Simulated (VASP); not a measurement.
Level of theory: LDA (Ceperley-Alder, Perdew-Zunger), VASP's LDA PAW potentials (set 64) (plane waves; VASP 6.6.1).

VASP input:

### KPOINTS
```
Automatic mesh
0
Gamma
11 11 11
0 0 0
```

File POSCAR:
```
HgSe
1.0
  0.0000000000   2.9158193291   2.9158193291
  2.9158193291   0.0000000000   2.9158193291
  2.9158193291   2.9158193291   0.0000000000
Hg Se
1 1
Cartesian
  0.0000000000   0.0000000000   0.0000000000
  1.4579096646   1.4579096646   1.4579096646
```

### INCAR
```
# general
SYSTEM  = HgSe
PREC    = Accurate
ENCUT   = 500
LREAL   = F
LASPH   = T

# electronic loop
EDIFF   = 1E-6
NELM    = 100
ALGO    = Normal
LMAXMIX = 6

# smearing
ISMEAR  = 1
SIGMA   = 0.1

# ions
IBRION  = 2
NSW     = 40
ISIF    = 3
EDIFFG  = -0.02
PSTRESS = 100

# output
LWAVE   = F
LCHARG  = F
```

POTCAR, in this order: Hg Se (LDA.64 set). Program: vasp_std.

Unless said otherwise, spin-orbit coupling is left out, though it shifts the bands of the heavy elements here.

Question: What does the run give for the energy per atom (σ→0), pressure, band gap (on the k-mesh)?

Answer: 
| Property | Value |
|---|---|
| energy per atom (σ→0) | -2.656 eV/atom |
| band gap (on the k-mesh) | none (metal, semimetal or under 0.01 eV) |
| pressure | 9.92 GPa |

### OSZICAR
```
...
DAV:   7    -0.531540370777E+01    0.21118E-01   -0.17747E-01  1511   0.373E+00    0.279E+00
DAV:   8    -0.531157738522E+01    0.38263E-02   -0.28379E-02  1536   0.257E+00    0.256E-01
DAV:   9    -0.531124190032E+01    0.33548E-03   -0.23082E-03  1621   0.788E-01    0.817E-02
DAV:  10    -0.531122675412E+01    0.15146E-04   -0.11983E-04  1601   0.113E-01    0.300E-02
DAV:  11    -0.531122984338E+01   -0.30893E-05   -0.50808E-05  1596   0.106E-01    0.179E-02
DAV:  12    -0.531122567791E+01    0.41655E-05   -0.15723E-05  1586   0.672E-02    0.341E-03
DAV:  13    -0.531122576238E+01   -0.84471E-07   -0.14238E-06   955   0.934E-03
   1 F= -.22166491E+01 E0= -.22167063E+01  d E =-.221665E+01
```

The compound is HgSe, kept in the zinc blende structure, which real HgSe leaves for another phase well below this pressure. It was relaxed first under an external pressure of 10 GPa. With PSTRESS set, F and E0 in the last line of OSZICAR include the pressure-volume term; the energy per atom in the table doesn't.
